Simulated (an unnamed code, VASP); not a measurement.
## WS2 in two plane-wave programs

Aim: how closely do two programs agree when they are given the same cell, functional and k mesh? The cell is taken from a series of runs on this material, whose earlier steps may have relaxed, scaled, displaced or heated it; both programs get it as it stands.

Program: unnamed-code development build. Level of theory: plane waves, with VASP 6.6.1 beside it; PBE. Results are calculated unless marked as measured.

In doubt: GW ran without a cut-off Coulomb interaction for the vacuum, so the values of those runs are not to be relied on.

### Step 1. The structure

The cell holds 9 atoms: 3 W and 6 S. Its edges and angles: a = 3.156 Å, b = 3.156 Å, c = 23.300 Å, α = 90.0°, β = 90.0°, γ = 120.0°. Vacuum lies along c.

### Step 2. The unnamed code: G0W0 gap, PBE

The unnamed code runs on its PAW soft_1 files.

Quasiparticle shifts depend on high empty states and on the cores, so they are the hardest test of two PAW sets.

File input.yaml:

```yaml
crystal:
  lattice:
    - [3.1560651172, 0.0, 0.0]
    - [-1.5780325586, 2.7332325675, 0.0]
    - [0.0, 0.0, 23.3]
  atoms:
    - { symbol: W, position: [0.3333333333, 0.6666666667, 0.2390902107] }
    - { symbol: S, position: [0.6666666667, 0.3333333333, 0.3066690539] }
    - { symbol: S, position: [0.6666666667, 0.3333333333, 0.1714261823] }
    - { symbol: W, position: [0.6666666667, 0.3333333333, 0.5] }
    - { symbol: S, position: [0.3333333333, 0.6666666667, 0.5675468482] }
    - { symbol: S, position: [0.3333333333, 0.6666666667, 0.4324531518] }
    - { symbol: W, position: [0.3333333333, 0.6666666667, 0.7609097893] }
    - { symbol: S, position: [0.6666666667, 0.3333333333, 0.8285738177] }
    - { symbol: S, position: [0.6666666667, 0.3333333333, 0.6933309461] }
  periodic: [true, true, true]
kpoints:
  mp_grid: { grid: [9, 9, 1] }
hamiltonian:
  xc: pbe
  pseudopotentials: { kind: paw, paw: { folder: soft_1 } }
scf:
  occupations: { method: fixed }
gw:
  n_empty_bands: 261
  ecut_chi: 69.0
  qp_bands: [v3, c3]
  qp_kpoints: band_edges
  screening: { model: contour_deformation }
```

Run with:

```
$ dft run input.yaml --threads 4 --pin off --max-ram 17510MiB --backend cpu --events-out ev --progress --plain --runs-dir out
```

Numbers of over 12 decimals in the logs are rounded to 6 here.

The program printed:

```text
Engine: dft (development build), aarch64-unknown-linux-gnu
Pseudopotentials: kind: paw
Pseudopotential: W, paw, valence charge 14, recommended cutoff 420 eV (normal), soft_1/W.paw
Pseudopotential: S, paw, valence charge 6, recommended cutoff 420 eV (normal), soft_1/S.paw
Functional definition: PBE
  parameter kappa = 0.804
  parameter beta = 0.066725
  exchange = pbe_x(kappa = kappa, mu = beta*pi^2/3)
  correlation = pbe_c(beta = beta)
davidson cushion auto → on  (no smearing: the cushion is to keep the highest requested band from converging to the state above it; pin scf.eigensolver.cushion to override)
Crystal: 9 atoms, lattice volume = 200.992 Å³
Basis set: ecut = 420 eV, 3869 PW (Γ)
Bands: 48, of which v1, the nominal top of the filled ones, is band 39 counted from 1 (38 counted from 0)
Symmetry: 12 space group operations
Space group: P-6m2 (ITA 187), of the structure as read, at distance tolerance 5.9e-5 Å
k-points: 12 of 81 (time reversal used)
Non-local potential: W, projectors of the file, l = 0: 3, l = 1: 2, l = 2: 2, l = 3: 1
Non-local potential: S, projectors of the file, l = 0: 2, l = 1: 2, l = 2: 1
PAW form: soft (Blöchl's): semilocal exchange-correlation on the pseudo side does not see the compensation charge
PAW one-centre angular grid: W, 590 points (default); XC on 64 Gauss nodes
PAW one-centre angular grid: S, 110 points (default); XC on 64 Gauss nodes
Initial density: superposition of atomic densities (neutral atoms: chi_scale 0, normalization atom)
Initial wavefunctions: pseudopotential atomic-orbital guess
Functional: x = pbe(κ = 0.804, μ = 0.219515), c = pbe(β = 0.066725)
iter 1 solved again at ethr=4.99e-3 eV; its pass at ethr=1.00e-1 eV (dr2=3.89e0 eV) is discarded
SCF iter   1: F=—  HF=-36578.623049 eV  |F-HF|=—  |Δ(HF+E_count)|=         —  Δρ=4.17e-2  dr2=3.91e0  ethr=4.99e-3  ⟨swp⟩=3.6  Hψ=3118  notcnv=0
PPCG with updated residuals makes no iteration of this SCF: the run types basis.precision: f64, or is of a kind whose eigensolves stay in double precision
preconditioner: auto → Resta (q_TF=auto, 2.330 Å⁻¹)  ε∞=5.8  [insulator: Δε(μ)=1.229 eV  Ē_g=8.758 eV  n_scr=34 (ndim 8)  ℏωp=19.2 eV  f_vac=0.210  ε∞_Penn≈5.8  vacuum switching on, ρ_ref=5.6e-3 e/Å³]
SCF iter   2: F=—  HF=-36577.683571 eV  |F-HF|=—  |Δ(HF+E_count)|=   9.39e-1  Δρ=1.97e-2  dr2=1.17e0  ethr=4.99e-3  ⟨swp⟩=2.5  Hψ=1286  notcnv=0
SCF iter   3: F=—  HF=-36577.453779 eV  |F-HF|=—  |Δ(HF+E_count)|=   2.30e-1  Δρ=8.21e-3  dr2=1.56e-1  ethr=1.50e-3  ⟨swp⟩=3.1  Hψ=1497  notcnv=0
iter 4 solved again at ethr=1.99e-5 eV; its pass at ethr=2.00e-4 eV (dr2=1.55e-2 eV) is discarded
SCF iter   4: F=—  HF=-36577.433168 eV  |F-HF|=—  |Δ(HF+E_count)|=   2.06e-2  Δρ=2.47e-3  dr2=1.59e-2  ethr=1.99e-5  ⟨swp⟩=2.8  Hψ=2743  notcnv=0
SCF iter   5: F=—  HF=-36577.434243 eV  |F-HF|=—  |Δ(HF+E_count)|=   1.08e-3  Δρ=6.11e-4  dr2=1.11e-3  ethr=1.99e-5  ⟨swp⟩=3.0  Hψ=1407  notcnv=0
SCF iter   6: F=—  HF=-36577.434394 eV  |F-HF|=—  |Δ(HF+E_count)|=   1.52e-4  Δρ=2.34e-4  dr2=2.45e-4  ethr=1.42e-6  ⟨swp⟩=3.2  Hψ=1628  notcnv=0
SCF iter   7: F=—  HF=-36577.434391 eV  |F-HF|=—  |Δ(HF+E_count)|=   3.35e-6  Δρ=9.43e-5  dr2=8.55e-5  ethr=3.14e-7  ⟨swp⟩=3.6  Hψ=1455  notcnv=0
SCF iter   8: F=—  HF=-36577.434382 eV  |F-HF|=—  |Δ(HF+E_count)|=   8.98e-6  Δρ=3.59e-5  dr2=6.44e-6  ethr=1.10e-7  ⟨swp⟩=3.0  Hψ=1343  notcnv=0
SCF iter   9: F=—  HF=-36577.434383 eV  |F-HF|=—  |Δ(HF+E_count)|=   1.24e-6  Δρ=1.20e-5  dr2=5.36e-7  ethr=8.26e-9  ⟨swp⟩=3.1  Hψ=1539  notcnv=0
SCF iter  10: F=-36577.434383 eV  HF=-36577.434383 eV  |F-HF|=8.24e-9  |Δ(HF+E_count)|=   3.26e-8  Δρ=1.79e-6  dr2=1.23e-8  ethr=6.87e-10  ⟨swp⟩=3.3  Hψ=1535  notcnv=0
SCF 1 converged in 10 iterations: F = -36577.434383 eV  dr2 = 1.23e-8
  greatest PAW one-centre occupation: 0.999 electrons in one spin orbital (limit 2), on the W atom at site 0 (counted from 0), in its partial waves of l = 0
NSCF: frozen V_eff on 1 k-points
NSCF: frozen V_eff on 1 k-points
[...]
G₀W₀ screening: q 1/12
[... further progress lines ...]
SCF converged after 10 iterations
Free energy (F): -36577.434383 eV
Harris-Foulkes:  -36577.434383 eV  (|F-HF|=8.24e-9)
Internal energy: -36577.434383 eV  (E = F + TS)
E sigma→0 (E₀):  -36577.434383 eV
Fermi energy:    8.158320 eV
--- Per-component energies (eV) ---
  E_band       = -831.108837
  E_kinetic    = 1904.556858
  E_local      = -19262.670665  (includes V_loc(G=0)·N_el)
  E_nonlocal   = 131.592325
  E_hartree    = 9066.332791
  E_xc         = -1338.622859
  E_vxc        = -1193.376829  (∫ρ·V_xc dr)
  E_paw        = -29384.173108  (= ΣΔE_a)
  E_vpaw       = -543.872195  (= ΣTr[D̂ρ^β])
  E_aug_tail   = 0.000463  (compensation charges beyond the density's cutoff)
  E_ewald      = 2305.549812
  E_smearing   = -0.000000  (= −TS)
  E_closure    = -0.000000  (closes the sum)
  Σ components = -36577.434383   (vs F -36577.434383, Δ=0.00e0)
--- Band table (eV; the first three rows and the last of 12) ---
  k-point 0: bands = [... 35 lower, 6.2552, 7.1896, 7.7924, 8.1583, 10.5157, 10.5157, 10.5237, 10.5237, ... 5 higher]
  k-point 1: bands = [... 35 lower, 6.5814, 7.1654, 7.5851, 7.7908, 10.2023, 10.2738, 10.3641, 10.3915, ... 5 higher]
[...]
ik  band        ε_KS         Σx   Σc(E_QP)       V_xc       Z   E_QP_lin       E_QP  E_QP is
     0    37      7.1896   -18.2584     1.2373   -16.9958  0.7545     7.1643     7.1644  root
     0    38      7.7924   -18.9143     1.1029   -17.8455  0.7589     7.8265     7.8265  root
     0    39      8.1583   -19.3137     0.8386   -18.5839  0.7605     8.2671     8.2672  root
     0    40  beyond_window: the residue of the level at 9.3953 eV is asked at E = 10.5157 eV, beyond the undamped window of 0.9896 eV
     0    41  beyond_window: the residue of the level at 9.3953 eV is asked at E = 10.5157 eV, beyond the undamped window of 0.9896 eV
     0    42  beyond_window: the residue of the level at 9.3953 eV is asked at E = 10.5237 eV, beyond the undamped window of 0.9896 eV
     1    37      7.1654   -18.5651     1.2742   -17.2809  0.7540     7.1554     7.1554  root
     1    38      7.5851   -19.0616     1.2127   -17.8805  0.7573     7.6167     7.6167  root
     1    39      7.7908   -19.2416     1.0131   -18.3153  0.7591     7.8775     7.8776  root
     1    40  beyond_window: the residue of the level at 9.3953 eV is asked at E = 10.3848 eV, beyond the undamped window of 0.9896 eV
     1    41  beyond_window: the residue of the level at 9.3953 eV is asked at E = 10.3848 eV, beyond the undamped window of 0.9896 eV
     1    42  beyond_window: the residue of the level at 9.3953 eV is asked at E = 10.4641 eV, beyond the undamped window of 0.9896 eV
     2    37  beyond_window: the residue of the level at 8.1583 eV is asked at E = 6.8185 eV, beyond the undamped window of 1.2035 eV
     2    38  beyond_window: the residue of the level at 8.1583 eV is asked at E = 6.8979 eV, beyond the undamped window of 1.2035 eV
     2    39  beyond_window: the residue of the level at 8.1583 eV is asked at E = 6.9083 eV, beyond the undamped window of 1.2035 eV
     2    40      9.6627   -13.1558    -3.5986   -17.2978  0.7640    10.2106    10.2060  root
     2    41      9.9321   -13.3306    -3.6708   -17.5789  0.7593    10.5154    10.5096  root
     2    42  beyond_window: the residue of the level at 9.3953 eV is asked at E = 10.5762 eV, beyond the undamped window of 1.1810 eV
     5    37  beyond_window: the residue of the level at 8.1583 eV is asked at E = 6.8960 eV, beyond the undamped window of 1.1810 eV
     5    38      7.1399   -19.2047     1.3664   -17.8612  0.7532     7.1627     7.1627  root
     5    39      7.1775   -19.1930     1.2802   -17.9646  0.7549     7.2293     7.2293  root
     5    40      9.6346   -13.2076    -3.4909   -17.2447  0.7638    10.1852    10.1807  root
     5    41  beyond_window: the residue of the level at 9.3953 eV is asked at E = 10.3848 eV, beyond the undamped window of 0.9896 eV
     5    42  beyond_window: the residue of the level at 9.3953 eV is asked at E = 10.3848 eV, beyond the undamped window of 0.9896 eV
     6    37  beyond_window: the residue of the level at 7.7924 eV is asked at E = 6.6302 eV, beyond the undamped window of 0.9896 eV
     6    38  beyond_window: the residue of the level at 7.7924 eV is asked at E = 6.6730 eV, beyond the undamped window of 0.9896 eV
     6    39  beyond_window: the residue of the level at 7.7924 eV is asked at E = 6.6918 eV, beyond the undamped window of 0.9896 eV
     6    40      9.3953   -13.2851    -3.4868   -17.3032  0.7671     9.9305     9.9266  root
     6    41      9.6862   -13.5334    -3.5923   -17.7050  0.7623    10.2709    10.2655  root
     6    42  beyond_window: the residue of the level at 9.3953 eV is asked at E = 10.3848 eV, beyond the undamped window of 0.9896 eV
     7    37  beyond_window: the residue of the level at 7.7908 eV is asked at E = 6.7306 eV, beyond the undamped window of 0.9896 eV
     7    38  beyond_window: the residue of the level at 7.7908 eV is asked at E = 6.7970 eV, beyond the undamped window of 0.9896 eV
     7    39  beyond_window: the residue of the level at 8.1583 eV is asked at E = 6.8387 eV, beyond the undamped window of 1.2836 eV
     7    40      9.8841   -14.1325    -3.7958   -18.5092  0.7606    10.4708    10.4651  root
     7    41  beyond_window: the residue of the level at 9.3953 eV is asked at E = 10.4993 eV, beyond the undamped window of 1.1041 eV
     7    42  beyond_window: the residue of the level at 9.3953 eV is asked at E = 10.4993 eV, beyond the undamped window of 1.1041 eV
     9    37  beyond_window: the residue of the level at 8.1583 eV is asked at E = 6.8051 eV, beyond the undamped window of 1.1041 eV
     9    38  beyond_window: the residue of the level at 8.1583 eV is asked at E = 6.8320 eV, beyond the undamped window of 1.1041 eV
     9    39  beyond_window: the residue of the level at 8.1583 eV is asked at E = 6.8373 eV, beyond the undamped window of 1.1041 eV
     9    40      9.5384   -13.4614    -3.5117   -17.4971  0.7672    10.0664    10.0625  root
     9    41  beyond_window: the residue of the level at 9.3953 eV is asked at E = 10.3848 eV, beyond the undamped window of 0.9896 eV
     9    42  beyond_window: the residue of the level at 9.3953 eV is asked at E = 10.3848 eV, beyond the undamped window of 0.9896 eV
    10    37      7.1224   -18.5893     1.0951   -17.5188  0.7586     7.1469     7.1469  root
    10    38      7.2150   -18.7890     1.0595   -17.7589  0.7574     7.2444     7.2444  root
    10    39      7.2867   -18.9652     1.0373   -17.9835  0.7589     7.3423     7.3423  root
    10    40  beyond_window: the residue of the level at 9.3953 eV is asked at E = 10.3848 eV, beyond the undamped window of 0.9896 eV
    10    41  beyond_window: the residue of the level at 9.3953 eV is asked at E = 10.3848 eV, beyond the undamped window of 0.9896 eV
    10    42  beyond_window: the residue of the level at 9.3953 eV is asked at E = 10.3848 eV, beyond the undamped window of 0.9896 eV
    11    37      7.5002   -18.5875     0.7698   -17.8732  0.7619     7.5556     7.5557  root
    11    38      7.5896   -18.7671     0.7311   -18.0971  0.7604     7.6506     7.6507  root
    11    39      7.6708   -18.9747     0.7102   -18.3538  0.7615     7.7600     7.7601  root
    11    40      9.5233   -15.8501    -3.4364   -19.9085  0.7630    10.1507    10.1453  root
    11    41      9.5366   -15.8464    -3.4241   -19.9137  0.7606    10.1858    10.1798  root
    11    42      9.5367   -15.8497    -3.4242   -19.9171  0.7606    10.1860    10.1800  root
```

It took 13 min on 4 threads of Arm Neoverse V1, shared host; peak memory 2.5 GiB.

Reading the cycles: dr2 is the Hartree energy of the density residual (eV), the measure of convergence; HF is the Harris–Foulkes estimate of the energy, which meets the free energy F at convergence.

(Part 1 of 2 ends here.)

[Lines on the potential files, build, host, timing and source positions are cut from VASP's logs without a mark.]

[Logs are printed without paths, hosts, clocks, repeated set-up lines and the standing remarks that a program may print on its own settings, such as how far it seeks lower states.]

[Hosts, paths, dates, database ids (printed as entryN), source tags and the programs' standing remarks are cut or masked in the printed files.]

[VASP runs that did not converge can be left out without a line of their own.]
